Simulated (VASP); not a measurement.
Calculation: r2SCAN meta-GGA, VASP's PBE PAW potentials (set 64) (plane waves; VASP).

The input files of a VASP run:

File POSCAR:
```
SnTe
1
    4.8310700000     0.0000000000     0.0000000000
   -2.4155350000     4.1838290000     0.0000000000
    0.0000000000     0.0000000000    16.0000000000
Sn Te
1 1
Direct
  0.6666670000   0.3333330000   0.5000000000
  0.3333330000   0.6666670000   0.5000000000
```

**INCAR**
```
ALGO = Normal
EDIFF = 1E-6
EDIFFG = -0.01
ENCUT = 400
IBRION = 2
ISIF = 4
ISMEAR = 0
LASPH = T
LCHARG = F
LMAXMIX = 4
LMIXTAU = T
LREAL = F
LWAVE = F
METAGGA = R2SCAN
NELM = 100
NSW = 60
PREC = Accurate
SIGMA = 0.05
SYSTEM = SnTe
```

File KPOINTS:
```
K-points
0
gamma
  6 6 1
```

POTCAR, in this order: Sn_d Te (PBE.64 set). Program: vasp_std.

The cell holds a wide vacuum, so values per volume refer to the whole cell.

What does the run give for the energy per atom (σ→0)?

```json
{
  "energy per atom (σ→0)": "-24.717 eV/atom"
}
```

OSZICAR:
```
...
DAV:   9    -0.494340854597E+02   -0.21953E-03   -0.16862E-04   208   0.154E-01    0.302E-03
DAV:  10    -0.494340599108E+02    0.25549E-04   -0.11237E-04   196   0.118E-01    0.134E-03
DAV:  11    -0.494341488974E+02   -0.88987E-04   -0.57642E-05   196   0.644E-02    0.166E-03
DAV:  12    -0.494341714737E+02   -0.22576E-04   -0.99214E-06   196   0.332E-02    0.109E-03
DAV:  13    -0.494341683552E+02    0.31185E-05   -0.68866E-06   208   0.209E-02    0.448E-04
DAV:  14    -0.494341731609E+02   -0.48057E-05   -0.22666E-06   156   0.189E-02    0.443E-04
DAV:  15    -0.494341738167E+02   -0.65581E-06   -0.10446E-06   140   0.113E-02
   4 F= -.49434174E+02 E0= -.49434101E+02  d E =-.353206E+00
```

The cell is a hypothetical flat honeycomb sheet with vacuum. Symmetry keeps it flat during the relaxation, so buckling wasn't tested and this needn't be the most stable form of a SnTe layer.
